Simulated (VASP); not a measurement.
Here is the system:

```
NiSi2
1.0
    0.00000     2.72557     2.72557
    2.72557     0.00000     2.72557
    2.72557     2.72557     0.00000
Si Ni
2 1
Direct
  0.27752   0.27752   0.22248
  0.75000   0.75000   0.75000
  0.00000   0.00000   0.00000
```

Computed with PBE GGA, VASP's PBE PAW potentials (set 64) (plane waves; VASP). Settings: 480 eV cut-off, 10×10×10 Γ-centred mesh, first-order Methfessel-Paxton smearing of 0.10 eV, potentials Si Ni.

### Question
Which forces act on the atoms, in eV/Å?

### Answer

```csv
atom,Fx,Fy,Fz
Si1,0.000,0.000,-1.145
Si2,0.000,0.000,0.463
Ni3,0.000,0.000,0.682
```

### Question
Give the stress tensor in GPa (positive for a compressed cell).

### Answer

```
 0.22  -3.91   0.00
-3.91   0.22   0.00
 0.00   0.00   1.21
```
The pressure is its mean diagonal, 0.55 GPa.

The compound is NiSi2 in the fluorite structure. This cell was strained or had an atom moved on purpose. The run is not spin-polarised, so no magnetic state was tried.
